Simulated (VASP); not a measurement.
All values below come from HSE06 screened hybrid, VASP's PBE PAW potentials (set 64) (plane waves; VASP).

VASP ran on this input.

INCAR:
```
! general
SYSTEM   = Si
PREC     = Accurate
ENCUT    = 300
LREAL    = .FALSE.
LASPH    = .TRUE.
ISYM     = 3

! electronic loop
EDIFF    = 1E-6
NELM     = 100
ALGO     = Normal

! smearing
ISMEAR   = 0
SIGMA    = 0.01

! functional
GGA      = PE
LHFCALC  = .TRUE.
AEXX     = 0.25
HFSCREEN = 0.2
PRECFOCK = Fast

! ions
ISIF     = 2

! output
LWAVE    = .FALSE.
LCHARG   = .FALSE.
```

KPOINTS:
```
Automatic mesh
0
Gamma
6 6 6
0.5 0.5 0.5
```

POSCAR:
```
Si
1
    0.0000000000     2.7515180000     2.7515180000
    2.7515180000     0.0000000000     2.7515180000
    2.7515180000     2.7515180000     0.0000000000
Si
2
Direct
  0.2500000000   0.2500000000   0.2500000000
  0.0000000000   0.0000000000   0.0000000000
```

POTCAR, in this order: Si (PBE.64 set). Program: vasp_std.

The run wrote:

**OSZICAR**
```
       N       E                     dE             d eps       ncg     rms          rms(c)
DAV:   1    -0.253944273175E+03   -0.25394E+03   -0.23643E+03   448   0.486E+02
DAV:   2    -0.267254313794E+03   -0.13310E+02   -0.12711E+02   720   0.663E+01
DAV:   3    -0.267419053670E+03   -0.16474E+00   -0.16474E+00   560   0.948E+00
DAV:   4    -0.267419597054E+03   -0.54338E-03   -0.54360E-03   744   0.595E-01
DAV:   5    -0.128989349074E+02    0.25452E+03   -0.21171E+00   504   0.951E+00    0.738E+00
DAV:   6    -0.126682623626E+02    0.23067E+00   -0.16952E-01   680   0.237E+00    0.490E+00
DAV:   7    -0.125923245651E+02    0.75938E-01   -0.74885E-02   624   0.151E+00    0.293E+00
DAV:   8    -0.125722084562E+02    0.20116E-01   -0.26091E-02   624   0.915E-01    0.167E+00
DAV:   9    -0.125671264192E+02    0.50820E-02   -0.72461E-03   616   0.505E-01    0.937E-01
DAV:  10    -0.125658749934E+02    0.12514E-02   -0.18863E-03   616   0.274E-01    0.518E-01
DAV:  11    -0.125656035304E+02    0.27146E-03   -0.50982E-04   640   0.146E-01    0.281E-01
DAV:  12    -0.125655677472E+02    0.35783E-04   -0.14439E-04   600   0.813E-02    0.152E-01
DAV:  13    -0.125655822229E+02   -0.14476E-04   -0.47965E-05   592   0.491E-02    0.819E-02
DAV:  14    -0.125655983706E+02   -0.16148E-04   -0.17777E-05   592   0.312E-02    0.437E-02
DAV:  15    -0.125656093398E+02   -0.10969E-04   -0.71681E-06   624   0.203E-02    0.238E-02
DAV:  16    -0.125656156509E+02   -0.63111E-05   -0.30396E-06   608   0.134E-02    0.135E-02
DAV:  17    -0.125656190170E+02   -0.33662E-05   -0.13480E-06   552   0.902E-03    0.809E-03
DAV:  18    -0.125656207292E+02   -0.17122E-05   -0.61487E-07   488   0.613E-03    0.512E-03
DAV:  19    -0.125656215830E+02   -0.85378E-06   -0.28098E-07   312   0.420E-03
   1 F= -.12565622E+02 E0= -.12565622E+02  d E =-.329592E-20
```

**OUTCAR**
```
------------------------ aborting loop because EDIFF is reached ----------------------------------------
  FORCE on cell =-STRESS in cart. coord.  units (eV):
  Direction    XX          YY          ZZ          XY          YZ          ZX
  --------------------------------------------------------------------------------------
  Total       -0.9279484     -0.9279484     -0.9279484      0.0000000      0.0000000     -0.0000000
  in kB      -35.6851328    -35.6851328    -35.6851328      0.0000000      0.0000000     -0.0000000
  external PRESSURE =     -35.6851328 kB  Pullay stress =       0.0000000 kB
  volume of cell :       41.66
      direct lattice vectors                 reciprocal lattice vectors
     0.000000000  2.751518000  2.751518000    -0.181717874  0.181717874  0.181717874
     2.751518000  0.000000000  2.751518000     0.181717874 -0.181717874  0.181717874
     2.751518000  2.751518000  0.000000000     0.181717874  0.181717874 -0.181717874
 POSITION                                       TOTAL-FORCE (eV/Angst)
 -----------------------------------------------------------------------------------
      1.37576      1.37576      1.37576         0.000000      0.000000      0.000000
      0.00000      0.00000      0.00000        -0.000000     -0.000000     -0.000000
 -----------------------------------------------------------------------------------
    total drift:                               -0.000000     -0.000000     -0.000000
  FREE ENERGIE OF THE ION-ELECTRON SYSTEM (eV)
  ---------------------------------------------------
  free  energy   TOTEN  =       -12.5656215830 eV

  energy  without entropy=      -12.5656215830  energy(sigma->0) =      -12.56562158

  exchange ACFDT corr.  =         0.00000000  see jH, gK, PRB 81, 115126
```
(Selected blocks of OUTCAR.)

The structure is diamond-type Si from a computed database's entry, with its lattice rescaled; how it stands against other phases isn't given here. The cell was not relaxed at this level, and the negative pressure shows that it is stretched. The run is one of a series of settings (KPOINTS 6×6×6 Γ-centred mesh shifted by (0.5, 0.5, 0.5) against the base run), some of them coarse on purpose.
